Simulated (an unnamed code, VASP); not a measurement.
# SiTe2 in two plane-wave programs, part 2 of 2

Wanted: the spread between two codes on one cell, functional and k mesh. The cell is taken from a series of runs on this material, whose earlier steps may have relaxed, scaled, displaced or heated it; both programs get it as it stands.

VASP 6.6.1 and the unnamed code.

So far: The starting structure; the unnamed code: zone-centre phonons, PBE.

## Step 3: VASP: zone-centre phonons, PBE

Level of this step: PBE; plane waves and PAW (Si, Te) (VASP).

The same cell, functional, mesh and smearing now go to VASP, with its own data sets.

Lines of VASP's logs that name or quote its potential files are left out.

INCAR

```
SYSTEM = SiTe2
PREC = Accurate
ENCUT = 500
EDIFF = 1E-08
NELM = 120
ISMEAR = 1
SIGMA = 0.2
LREAL = .FALSE.
ALGO = Normal
GGA = PE
NBANDS = 14
LORBIT = 11
LWAVE = .FALSE.
LCHARG = .FALSE.
ISIF = 2
IBRION = 8
LASPH = .TRUE.
GGA_COMPAT = .FALSE.
NELMDL = -8
KPAR = 2
```

POSCAR

```
SiTe2
1.0
    3.4707000028      0.0000000000      0.0000000000
   -1.7353500014      3.0057143713      0.0000000000
    0.0000000000      0.0000000000     31.0000000000
Si Te
1 2
Direct
    0.3333333333      0.6666666667      0.3225806452
    0.6666666666      0.3333333334      0.3851254246
    0.6666666666      0.3333333334      0.2600358658
```

KPOINTS

```
Automatic mesh
0
Gamma
15 15 1
0 0 0
```

Potentials, in the order of the species: Si and Te (PBE family, release 64).

On the command line:

```sh
> mpirun -np 2 vasp_std
```

Numbers of over 12 decimals in the logs are rounded to 6 here.

What it wrote:

```text
[banner, memory and clock lines left out]
running    2 mpi-ranks, on    1 nodes
 distrk:  each k-point on    1 cores,    2 groups
 distr:  one band on    1 cores,    1 groups

 POSCAR found type information on POSCAR SiTe
 POSCAR found :  2 types and       3 ions
 LDA part: xc-table for (Slater+PW92), standard interpolation
 POSCAR, INCAR and KPOINTS ok, starting setup
 FFT: planning ... GRIDC
 FFT: planning ... GRID_SOFT
 FFT: planning ... GRID
 WAVECAR not read
 entering main loop
       N       E                     dE             d eps       ncg     rms          rms(c)
DAV:   1     0.103215532463E+03    0.10322E+03   -0.44309E+03   756   0.749E+02
DAV:   2    -0.162277293260E+01   -0.10484E+03   -0.95988E+02  1228   0.124E+02
DAV:   3    -0.106578778575E+02   -0.90351E+01   -0.89082E+01  1048   0.460E+01
DAV:   4    -0.108913515976E+02   -0.23347E+00   -0.23295E+00  1016   0.933E+00
DAV:   5    -0.109001356386E+02   -0.87840E-02   -0.87831E-02  1190   0.189E+00
DAV:   6    -0.109002804268E+02   -0.14479E-03   -0.14478E-03  1104   0.172E-01
DAV:   7    -0.109002845258E+02   -0.40990E-05   -0.40991E-05  1224   0.308E-02
DAV:   8    -0.109002846096E+02   -0.83820E-07   -0.83819E-07  1096   0.335E-03    0.960E+00
DAV:   9    -0.107878300389E+02    0.11245E+00   -0.17399E-01   942   0.298E+00    0.525E+00
DAV:  10    -0.107753748502E+02    0.12455E-01   -0.46431E-02  1022   0.120E+00    0.917E-01
DAV:  11    -0.107743783290E+02    0.99652E-03   -0.29243E-03  1080   0.331E-01    0.270E-01
DAV:  12    -0.107735699373E+02    0.80839E-03   -0.69769E-04  1014   0.142E-01    0.816E-02
DAV:  13    -0.107735066551E+02    0.63282E-04   -0.56062E-05  1048   0.516E-02    0.212E-02
DAV:  14    -0.107734507925E+02    0.55863E-04   -0.12690E-04  1002   0.473E-02    0.298E-02
[...]
DAV:  21    -0.107738755483E+02   -0.81148E-05   -0.13088E-07   900   0.103E-03    0.373E-04
DAV:  22    -0.107738787858E+02   -0.32375E-05   -0.10458E-07   950   0.909E-04    0.381E-04
DAV:  23    -0.107738818074E+02   -0.30217E-05   -0.66687E-08   910   0.666E-04    0.231E-04
DAV:  24    -0.107738824638E+02   -0.65632E-06   -0.58323E-09   800   0.216E-04    0.104E-04
DAV:  25    -0.107738828720E+02   -0.40828E-06   -0.15667E-09   688   0.147E-04    0.102E-04
DAV:  26    -0.107738829552E+02   -0.83172E-07    0.20116E-10   756   0.623E-05    0.356E-05
DAV:  27    -0.107738830059E+02   -0.50739E-07    0.32759E-10   620   0.481E-05    0.396E-05
DAV:  28    -0.107738830110E+02   -0.50181E-08    0.52235E-10   702   0.168E-05
   1 F= -.10773883E+02 E0= -.10774559E+02  d E =0.202897E-02
 Linear response reoptimize wavefunctions to high precision
DAV:   1    -0.107738830140E+02   -0.30595E-08    0.53415E-10   614   0.104E-05
DAV:   2    -0.107738830140E+02    0.35470E-10    0.54891E-10   726   0.396E-06
 Linear response DOF=           4
 Linear response progress:
  Degree of freedom:   1/  4
       N       E                     dE             d eps       ncg     rms          rms(c)
RMM:   1    -0.154908887392E-01   -0.15491E-01    0.37126E-03  7180   0.707E-01
RMM:   2    -0.141085839475E-01    0.13823E-02   -0.87009E-04  5028   0.164E-01    0.611E-02
RMM:   3    -0.140878305192E-01    0.20753E-04   -0.33214E-05  5112   0.367E-02    0.349E-02
RMM:   4    -0.140874245774E-01    0.40594E-06   -0.10974E-05  5188   0.215E-02    0.390E-03
RMM:   5    -0.140851449727E-01    0.22796E-05   -0.57728E-07  5517   0.530E-03    0.155E-03
RMM:   6    -0.140821032416E-01    0.30417E-05   -0.56564E-08  5532   0.132E-03    0.360E-04
RMM:   7    -0.140824329458E-01   -0.32970E-06   -0.93031E-09  5653   0.410E-04    0.109E-04
RMM:   8    -0.140827981897E-01   -0.36524E-06   -0.13885E-08  5670   0.139E-04    0.186E-05
RMM:   9    -0.140826949663E-01    0.10322E-06   -0.16706E-09  5784   0.441E-05    0.608E-06
RMM:  10    -0.140826704527E-01    0.24514E-07   -0.43614E-09  5862   0.135E-05    0.221E-06
RMM:  11    -0.140826729924E-01   -0.25397E-08   -0.16928E-09  5443   0.596E-06    0.816E-07
 first order change of Fermi-energy   0.19753E-04
 force on displaced ion       1 direction 1 :  -2.634   0.000   0.000
 Linear response progress:
  Degree of freedom:   2/  4
       N       E                     dE             d eps       ncg     rms          rms(c)
RMM:   1    -0.363512482993E-01   -0.36351E-01    0.55311E-02  1906   0.969E-01
RMM:   2    -0.336133644537E-01    0.27379E-02   -0.23750E-03  1241   0.293E-01    0.170E-01
RMM:   3    -0.336741805771E-01   -0.60816E-04   -0.18390E-04  1256   0.778E-02    0.786E-02
RMM:   4    -0.337258076223E-01   -0.51627E-04   -0.30578E-05  1321   0.289E-02    0.220E-02
RMM:   5    -0.337269074345E-01   -0.10998E-05   -0.10362E-05  1296   0.120E-02    0.108E-02
RMM:   6    -0.337329398559E-01   -0.60324E-05   -0.73081E-07  1311   0.625E-03    0.426E-03
RMM:   7    -0.337290860056E-01    0.38539E-05   -0.14753E-07  1359   0.225E-03    0.625E-04
RMM:   8    -0.337310521817E-01   -0.19662E-05   -0.70921E-08  1363   0.987E-04    0.288E-04
RMM:   9    -0.337314365210E-01   -0.38434E-06   -0.37172E-08  1395   0.442E-04    0.157E-04
RMM:  10    -0.337310473678E-01    0.38915E-06   -0.36634E-08  1329   0.431E-04    0.746E-05
RMM:  11    -0.337311035434E-01   -0.56176E-07   -0.84867E-08  1420   0.346E-04    0.486E-05
RMM:  12    -0.337310409524E-01    0.62591E-07   -0.12540E-07  1421   0.239E-04    0.295E-05
RMM:  13    -0.337309812439E-01    0.59709E-07   -0.13175E-07  1466   0.149E-04    0.183E-05
RMM:  14    -0.337310133533E-01   -0.32109E-07   -0.14288E-07  1485   0.109E-04    0.843E-06
RMM:  15    -0.337310292429E-01   -0.15890E-07   -0.93687E-08  1454   0.316E-05    0.614E-06
RMM:  16    -0.337310274292E-01    0.18136E-08   -0.11908E-09  1439   0.248E-05    0.265E-06
 first order change of Fermi-energy  -0.44490E-04
 force on displaced ion       1 direction 3 :  -0.000   0.000  -3.550
 Linear response progress:
  Degree of freedom:   3/  4
       N       E                     dE             d eps       ncg     rms          rms(c)
RMM:   1    -0.362771911391E-01   -0.36277E-01    0.20954E-02  7446   0.947E-01
RMM:   2    -0.356441448498E-01    0.63305E-03   -0.15242E-03  5161   0.243E-01    0.408E-02
RMM:   3    -0.356241308935E-01    0.20014E-04   -0.77805E-05  5155   0.537E-02    0.318E-02
RMM:   4    -0.356051159073E-01    0.19015E-04   -0.57891E-06  5479   0.163E-02    0.200E-02
RMM:   5    -0.355868157297E-01    0.18300E-04   -0.14543E-06  5294   0.110E-02    0.174E-03
RMM:   6    -0.355839591617E-01    0.28566E-05   -0.23852E-07  5740   0.255E-03    0.918E-04
RMM:   7    -0.355819368170E-01    0.20223E-05   -0.42487E-07  5592   0.688E-04    0.195E-04
RMM:   8    -0.355818071514E-01    0.12967E-06   -0.62815E-08  5826   0.201E-04    0.125E-04
RMM:   9    -0.355818527625E-01   -0.45611E-07    0.69844E-09  5627   0.763E-05    0.598E-05
RMM:  10    -0.355819701762E-01   -0.11741E-06   -0.57446E-09  5903   0.361E-05    0.606E-06
RMM:  11    -0.355819603880E-01    0.97882E-08    0.11728E-08  5869   0.120E-05    0.371E-06
 first order change of Fermi-energy   0.17944E-04
 force on displaced ion       2 direction 1 :  -1.734  -0.001  -0.000
 Linear response progress:
  Degree of freedom:   4/  4
       N       E                     dE             d eps       ncg     rms          rms(c)
RMM:   1    -0.875406212714E-01   -0.87541E-01    0.58974E-02  1748   0.110E+00
RMM:   2    -0.863475170473E-01    0.11931E-02   -0.28286E-03  1238   0.317E-01    0.949E-02
RMM:   3    -0.863017745947E-01    0.45742E-04   -0.23157E-04  1281   0.862E-02    0.686E-02
RMM:   4    -0.862725809740E-01    0.29194E-04   -0.57868E-05  1332   0.352E-02    0.363E-02
RMM:   5    -0.862352876771E-01    0.37293E-04   -0.22070E-05  1342   0.206E-02    0.124E-02
RMM:   6    -0.862333513920E-01    0.19363E-05   -0.28903E-06  1292   0.725E-03    0.886E-03
RMM:   7    -0.862396395034E-01   -0.62881E-05   -0.45482E-07  1336   0.351E-03    0.119E-03
RMM:   8    -0.862405223165E-01   -0.88281E-06   -0.41996E-08  1326   0.104E-03    0.669E-04
RMM:   9    -0.862423435934E-01   -0.18213E-05   -0.52419E-08  1391   0.719E-04    0.372E-04
RMM:  10    -0.862429393118E-01   -0.59572E-06   -0.15469E-08  1415   0.321E-04    0.212E-04
RMM:  11    -0.862455686798E-01   -0.26294E-05   -0.87413E-08  1371   0.763E-04    0.208E-04
RMM:  12    -0.862457433695E-01   -0.17469E-06   -0.48746E-08  1445   0.162E-04    0.141E-04
RMM:  13    -0.862462381937E-01   -0.49482E-06   -0.56491E-08  1413   0.239E-04    0.362E-05
RMM:  14    -0.862463447118E-01   -0.10652E-06   -0.29507E-08  1492   0.129E-04    0.320E-05
RMM:  15    -0.862463236807E-01    0.21031E-07   -0.72360E-08  1462   0.133E-04    0.235E-05
RMM:  16    -0.862463585428E-01   -0.34862E-07   -0.68739E-08  1480   0.377E-05    0.130E-05
RMM:  17    -0.862463927727E-01   -0.34230E-07   -0.38140E-09  1446   0.343E-05    0.563E-06
RMM:  18    -0.862464068651E-01   -0.14092E-07   -0.12745E-09  1395   0.166E-05    0.406E-06
RMM:  19    -0.862464168354E-01   -0.99703E-08   -0.10604E-08  1334   0.102E-05    0.292E-06
 first order change of Fermi-energy   0.99988E+00
 force on displaced ion       2 direction 3 :   0.000   0.000  -5.230
 Linear response finished
```

From OUTCAR (step 3):

```text
ion  position               nearest neighbor table
   1  0.333  0.667  0.323-   2 2.79   3 2.79   2 2.79   3 2.79   2 2.79   3 2.79
   2  0.667  0.333  0.385-   1 2.79   1 2.79   1 2.79
   3  0.667  0.333  0.260-   1 2.79   1 2.79   1 2.79

  LATTYP: Found a hexagonal cell.
 ALAT       =     3.4707000028
 C/A-ratio  =     8.9319157447

 Subroutine GETGRP returns: Found 12 space group operations
 (whereof  6 operations were pure point group operations)

The static configuration has the point symmetry C_3v.
 The point group associated with its full space group is D_3h.

 Found     27 irreducible k-points:

   k-points           NKPTS =     27   k-points in BZ     NKDIM =     27   number of bands    NBANDS=     14

   dimension x,y,z NGX =    28 NGY =   28 NGZ =  240
   dimension x,y,z NGXF=    56 NGYF=   56 NGZF=  480

   ENCUT  =  500.0 eV  36.75 Ry    6.06 a.u.   6.33  6.33 56.52*2*pi/ulx,y,z

   NELECT =      16.0000    total number of electrons

 k-points in reciprocal lattice and weights: Automatic mesh
   0.00000000  0.00000000  0.00000000       0.004
   0.06666667 -0.00000000  0.00000000       0.027
   0.13333333 -0.00000000  0.00000000       0.027
   0.20000000 -0.00000000  0.00000000       0.027
   0.26666667 -0.00000000  0.00000000       0.027
   0.33333333 -0.00000000  0.00000000       0.027
   0.40000000  0.00000000  0.00000000       0.027
   0.46666667 -0.00000000  0.00000000       0.027
   0.06666667  0.06666667  0.00000000       0.027
[...]
0.33333333  0.26666667  0.00000000       0.053
   0.33333333  0.33333333  0.00000000       0.009

 average (electrostatic) potential at core
       1 -91.6595       2 -96.3711       3 -96.3711

  Total        1.7709375      1.7709375      0.0309986      0.0000000      0.0000000      0.0000000
  in kB        8.7737921      8.7737921      0.1535770      0.0000000      0.0000000      0.0000000
  external PRESSURE =       5.9003871 kB  Pullay stress =       0.0000000 kB

  energy-cutoff  :      500.00
  volume of cell :      323.39
      direct lattice vectors                 reciprocal lattice vectors
     3.470700003  0.000000000  0.000000000     0.288126314  0.166349805  0.000000000
    -1.735350001  3.005714371  0.000000000     0.000000000  0.332699610  0.000000000
     0.000000000  0.000000000 31.000000000     0.000000000  0.000000000  0.032258065

 POSITION                                       TOTAL-FORCE (eV/Angst)
 -----------------------------------------------------------------------------------
     -0.00000      2.00381     10.00000         0.000000      0.000000      0.000000
      1.73535      1.00190     11.93889         0.000000     -0.000000      0.009316
      1.73535      1.00190      8.06111        -0.000000     -0.000000     -0.009316
 -----------------------------------------------------------------------------------
    total drift:                                0.000000     -0.000000     -0.000004

 Eigenvectors and eigenvalues of the dynamical matrix
 ----------------------------------------------------

   1 f  =    5.856006 THz    36.794368 2PiTHz  195.335320 cm-1    24.218482 meV
             X         Y         Z           dx          dy          dz
     -0.000000  2.003810 10.000000     0.000000   -0.000000   -0.949153
      1.735350  1.001905 11.938888    -0.000000    0.000000    0.222609
      1.735350  1.001905  8.061112    -0.000000    0.000000    0.222609

   2 f  =    5.044589 THz    31.696089 2PiTHz  168.269384 cm-1    20.862735 meV
             X         Y         Z           dx          dy          dz
     -0.000000  2.003810 10.000000     0.949114   -0.000003    0.000000
      1.735350  1.001905 11.938888    -0.222691    0.000001    0.000000
      1.735350  1.001905  8.061112    -0.222691    0.000001   -0.000000

   3 f  =    5.044589 THz    31.696089 2PiTHz  168.269384 cm-1    20.862735 meV
             X         Y         Z           dx          dy          dz
     -0.000000  2.003810 10.000000    -0.000003   -0.949114   -0.000000
      1.735350  1.001905 11.938888     0.000001    0.222691   -0.000000
      1.735350  1.001905  8.061112     0.000001    0.222691    0.000000

   4 f  =    4.078710 THz    25.627290 2PiTHz  136.051115 cm-1    16.868181 meV
             X         Y         Z           dx          dy          dz
     -0.000000  2.003810 10.000000    -0.000000    0.000000   -0.000000
      1.735350  1.001905 11.938888     0.000000   -0.000000    0.707107
      1.735350  1.001905  8.061112    -0.000000    0.000000   -0.707107

   5 f  =    2.029002 THz    12.748593 2PiTHz   67.680207 cm-1     8.391272 meV
             X         Y         Z           dx          dy          dz
     -0.000000  2.003810 10.000000    -0.000000   -0.000000   -0.000000
      1.735350  1.001905 11.938888    -0.707107   -0.000002   -0.000000
      1.735350  1.001905  8.061112     0.707107    0.000002   -0.000000

   6 f  =    2.029002 THz    12.748593 2PiTHz   67.680207 cm-1     8.391272 meV
             X         Y         Z           dx          dy          dz
     -0.000000  2.003810 10.000000     0.000000   -0.000000   -0.000000
      1.735350  1.001905 11.938888     0.000002   -0.707107   -0.000000
      1.735350  1.001905  8.061112    -0.000002    0.707107   -0.000000

   7 f/i=    0.000304 THz     0.001910 2PiTHz    0.010142 cm-1     0.001257 meV
             X         Y         Z           dx          dy          dz
     -0.000000  2.003810 10.000000    -0.000000   -0.000000    0.314816
      1.735350  1.001905 11.938888    -0.000000   -0.000000    0.671152
      1.735350  1.001905  8.061112    -0.000000   -0.000000    0.671152

   8 f/i=    0.000354 THz     0.002227 2PiTHz    0.011824 cm-1     0.001466 meV
             X         Y         Z           dx          dy          dz
     -0.000000  2.003810 10.000000     0.314410   -0.018128    0.000000
      1.735350  1.001905 11.938888     0.670012   -0.038631    0.000000
      1.735350  1.001905  8.061112     0.670012   -0.038631    0.000000

   9 f/i=    0.000354 THz     0.002227 2PiTHz    0.011824 cm-1     0.001466 meV
             X         Y         Z           dx          dy          dz
     -0.000000  2.003810 10.000000     0.018128    0.314410    0.000000
      1.735350  1.001905 11.938888     0.038631    0.670012    0.000000
      1.735350  1.001905  8.061112     0.038631    0.670012    0.000000

 ELASTIC MODULI CONTR FROM IONIC RELAXATION (kBar)
 Direction    XX          YY          ZZ          XY          YZ          ZX
 --------------------------------------------------------------------------------
 XX         -27.6452     15.7930    -43.8004      0.0000      0.0000     -0.0000
 YY          15.7930    -27.6452    -43.8004     -0.0000     -0.0000      0.0000
 ZZ         -43.8004    -43.8004   -323.7343     -0.0000      0.0000      0.0000
 XY           0.0000     -0.0000     -0.0000    -21.7191     -0.0000      0.0000
 YZ          -0.0000     -0.0000      0.0000     -0.0000    -24.4867     -0.0000
 ZX          -0.0000      0.0000      0.0000      0.0000     -0.0000   -109.0511
 --------------------------------------------------------------------------------
```

## Step 4: Differences

Known differences besides the potentials themselves: the unnamed code cuts the interaction across the vacuum, VASP repeats the sheet without a dipole correction; the data sets hold 36 valence electrons in the unnamed code (on its PAW soft_1 files) and 16 in VASP; the cutoff is 420 eV in the unnamed code and 500 eV in VASP. Total energies have different zeros and are not compared.

Compared:

| quantity | unnamed code | VASP | difference |
| --- | --- | --- | --- |
| optical mode 1 to 2 (cm⁻¹) | 67.2 | 67.7 | -0.72 % |
| optical mode 3 (cm⁻¹) | 135.7 | 136.1 | -0.26 % |
| optical mode 4 to 5 (cm⁻¹) | 167.4 | 168.3 | -0.49 % |
| optical mode 6 (cm⁻¹) | 193.4 | 195.3 | -1.00 % |

Modes are paired by rising frequency, not by their patterns, so a pair may set unlike modes beside each other; they are those without the splitting of longitudinal modes. Where the cell holds vacuum, a pressure given here is an average over it and none of the material.

## Step 5: Outcome

| Item | Value |
| --- | --- |
| r.m.s. difference of the optical zone-centre modes, each program's sorted by frequency (zone-centre phonons, PBE) | 0.98 cm⁻¹ |
| difference in optical mode 6 (zone-centre phonons, PBE) | -1.0 % |

What this shows: The r.m.s. difference of the optical zone-centre modes, each program's sorted by frequency is 0.98 cm⁻¹ (zone-centre phonons, PBE). The data sets hold unlike numbers of valence electrons (36 in the unnamed code and 16 in VASP), so part of the differences may come from the potentials. Among the rows given in per cent, the largest difference of the zone-centre phonons, PBE pair is in optical mode 6, -1.0 %. How closely two codes agree says nothing of how well the functional describes the real material.

[Lines on the potential files, build, host, timing and source positions are cut from VASP's logs without a mark.]

[Logs are printed without paths, hosts, clocks, repeated set-up lines and the standing remarks that a program may print on its own settings, such as how far it seeks lower states.]

[Hosts, paths, dates, database ids (printed as entryN), source tags and the programs' standing remarks are cut or masked in the printed files.]

[VASP runs that did not converge can be left out without a line of their own.]
